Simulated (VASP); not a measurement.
These are PBE GGA, VASP's PBE PAW potentials (set 64) (plane waves; VASP) values and carry that method's errors.

Input for VASP

### INCAR
```
ISMEAR=0
LORBIT=11
PREC=Accurate
SYSTEM=Sc
LCHARG=.FALSE.
ALGO=Normal
LASPH=.TRUE.   # aspherical one-centre terms
ISIF=2   # forces and stress, cell fixed
SIGMA=0.136   # width (eV)
ENCUT=180   # plane-wave cut-off (eV)
LREAL=.FALSE.   # projection in real space or not
EDIFF=1E-6
GGA=PE   # PBE
LWAVE=.FALSE.
NELM=100   # most electronic steps
ISPIN=2   # spin-polarised
LMAXMIX=4
```

### POSCAR
```
Sc
1
    3.2441210000     0.0000000000     0.0000000000
   -1.6220610000     2.8094910000     0.0000000000
    0.0000000000     0.0000000000     5.2562580000
Sc
2
Direct
  0.3333330000   0.6666670000   0.2500000000
  0.6666670000   0.3333330000   0.7500000000
```

### KPOINTS
```
Automatic mesh
0
Gamma
15 15 8
0 0 0
```

POTCAR, in this order: Sc_sv (PBE.64 set). Program: vasp_std. The INCAR's line for the spin-polarised start is left out here.

What VASP printed:

File OSZICAR:
```
       N       E                     dE             d eps       ncg     rms          rms(c)
DAV:   1     0.121797152466E+03    0.12180E+03   -0.86274E+03 10840   0.669E+02
DAV:   2    -0.920121867270E+01   -0.13100E+03   -0.13021E+03  9224   0.322E+02
DAV:   3    -0.133780866775E+02   -0.41769E+01   -0.39263E+01 12528   0.483E+01
DAV:   4    -0.134066774296E+02   -0.28591E-01   -0.28487E-01  9328   0.532E+00
DAV:   5    -0.134071388316E+02   -0.46140E-03   -0.46139E-03 12512   0.661E-01    0.108E+01
DAV:   6    -0.123253922764E+02    0.10817E+01   -0.34380E+00 10512   0.177E+01    0.379E+00
DAV:   7    -0.121970895022E+02    0.12830E+00   -0.74722E-01 10624   0.764E+00    0.154E+00
DAV:   8    -0.122072634957E+02   -0.10174E-01   -0.62661E-02  9488   0.192E+00    0.626E-01
DAV:   9    -0.122080345689E+02   -0.77107E-03   -0.56505E-03 11272   0.423E-01    0.364E-01
DAV:  10    -0.122094069402E+02   -0.13724E-02   -0.90397E-03  8920   0.505E-01    0.119E-01
DAV:  11    -0.122103248929E+02   -0.91795E-03   -0.16788E-03 10176   0.205E-01    0.794E-02
DAV:  12    -0.122110376515E+02   -0.71276E-03   -0.19030E-03  9200   0.175E-01    0.492E-02
DAV:  13    -0.122113486269E+02   -0.31098E-03   -0.87671E-04 10792   0.111E-01    0.369E-02
DAV:  14    -0.122114917765E+02   -0.14315E-03   -0.30891E-04 10088   0.647E-02    0.287E-02
DAV:  15    -0.122116969467E+02   -0.20517E-03   -0.20207E-03  8768   0.162E-01    0.250E-02
DAV:  16    -0.122117881559E+02   -0.91209E-04   -0.75178E-04 10856   0.103E-01    0.169E-02
DAV:  17    -0.122118289346E+02   -0.40779E-04   -0.14840E-04 10096   0.489E-02    0.964E-03
DAV:  18    -0.122118475341E+02   -0.18599E-04   -0.20486E-04  9240   0.528E-02    0.889E-03
DAV:  19    -0.122118574055E+02   -0.98714E-05   -0.44797E-04  9064   0.763E-02    0.103E-02
DAV:  20    -0.122118666029E+02   -0.91974E-05   -0.16311E-04 11024   0.478E-02    0.709E-03
DAV:  21    -0.122118706856E+02   -0.40827E-05   -0.46363E-05  8032   0.261E-02    0.424E-03
DAV:  22    -0.122118715532E+02   -0.86764E-06   -0.12139E-05  8840   0.143E-02    0.230E-03
DAV:  23    -0.122118716579E+02   -0.10474E-06   -0.36750E-06  7424   0.803E-03
   1 F= -.12211872E+02 E0= -.12192425E+02  d E =-.388941E-01  mag=     0.3933
```

**OUTCAR**
```
------------------------ aborting loop because EDIFF is reached ----------------------------------------
  FORCE on cell =-STRESS in cart. coord.  units (eV):
  Direction    XX          YY          ZZ          XY          YZ          ZX
  --------------------------------------------------------------------------------------
  Total       -7.3698972     -7.3698961     -8.1987720      0.0000013     -0.0000000      0.0000000
  in kB     -246.4737359   -246.4737010   -274.1940519      0.0000439     -0.0000000      0.0000000
  external PRESSURE =    -255.7138296 kB  Pullay stress =       0.0000000 kB
  volume of cell :       47.91
      direct lattice vectors                 reciprocal lattice vectors
     3.244121000  0.000000000  0.000000000     0.308249908  0.177968235  0.000000000
    -1.622061000  2.809491000  0.000000000     0.000000000  0.355936360  0.000000000
     0.000000000  0.000000000  5.256258000     0.000000000  0.000000000  0.190249413
 POSITION                                       TOTAL-FORCE (eV/Angst)
 -----------------------------------------------------------------------------------
     -0.00000      1.87299      1.31406         0.000000     -0.000000      0.000000
      1.62206      0.93650      3.94219        -0.000000      0.000000      0.000000
 -----------------------------------------------------------------------------------
    total drift:                               -0.000650      0.000247     -0.000015
  FREE ENERGIE OF THE ION-ELECTRON SYSTEM (eV)
  ---------------------------------------------------
  free  energy   TOTEN  =       -12.2118716579 eV

  energy  without entropy=      -12.1729775917  energy(sigma->0) =      -12.19242462

 total charge

# of ion       s       p       d       tot
------------------------------------------
    1        2.281   6.132   1.046   9.459
    2        2.281   6.132   1.046   9.459
--------------------------------------------------
tot          4.561  12.265   2.092  18.918

 magnetization (x)

# of ion       s       p       d       tot
------------------------------------------
    1        0.001   0.018   0.095   0.114
    2        0.001   0.018   0.095   0.114
--------------------------------------------------
tot          0.002   0.036   0.189   0.227
```
(Selected blocks of OUTCAR.)

OUTCAR:
```
 val. band max:        3.8450075390   @ k =   0.2000   0.0667   0.2500

 cond. band min:       3.8522886939   @ k =   0.2000   0.2000   0.0000


 Fermi energy:         3.8521997511

 spin component 1

 k-point     1 :       0.0000    0.0000    0.0000
  band No.  band energies     occupation
      1     -45.5502      1.00000
      2     -45.5286      1.00000
      3     -24.4696      1.00000
      4     -24.1267      1.00000
      5     -24.1267      1.00000
      6     -24.0369      1.00000
      7     -24.0342      1.00000
      8     -24.0342      1.00000
      9      -1.4085      1.00000
     10       2.0117      1.00000
     11       4.1660      0.00055
     12       5.4170      0.00000
     13       5.4170      0.00000
     14       5.4377      0.00000
     15       5.9038      0.00000
     16       5.9038      0.00000

 k-point     2 :       0.0667    0.0000    0.0000
  band No.  band energies     occupation
      1     -45.5870      1.00000
      2     -45.5122      1.00000
      3     -24.4658      1.00000
      4     -24.1297      1.00000
      5     -24.1133      1.00000
      6     -24.0722      1.00000
      7     -24.0509      1.00000
      8     -24.0455      1.00000
      9      -1.3065      1.00000
     10       2.1091      1.00000
     11       4.0899      0.00672
     12       5.2102      0.00000
     13       5.5269      0.00000
     14       5.6218      0.00000
     15       5.8154      0.00000
     16       5.9268      0.00000

 k-point     3 :       0.1333    0.0000    0.0000
  band No.  band energies     occupation
      1     -45.5885      1.00000
      2     -45.5132      1.00000
      3     -24.4459      1.00000
      4     -24.1735      1.00000
      5     -24.1307      1.00000
      6     -24.1197      1.00000
      7     -24.0609      1.00000
      8     -24.0518      1.00000
      9      -1.0070      1.00000
     10       2.3583      1.00000
     11       3.8989      0.31366
...
```

At this cut-off the stress carries a Pulay error, which pulls relaxed volumes low. The run has a spin-polarised start.

The structure comes from a computed database's Sc entry; how it stands against other phases isn't given here. The cell was not relaxed at this level, and its volume differs by -4.4 % from the start's. The run is one of a series of settings (ENCUT = 180 against the base run), some of them coarse on purpose.
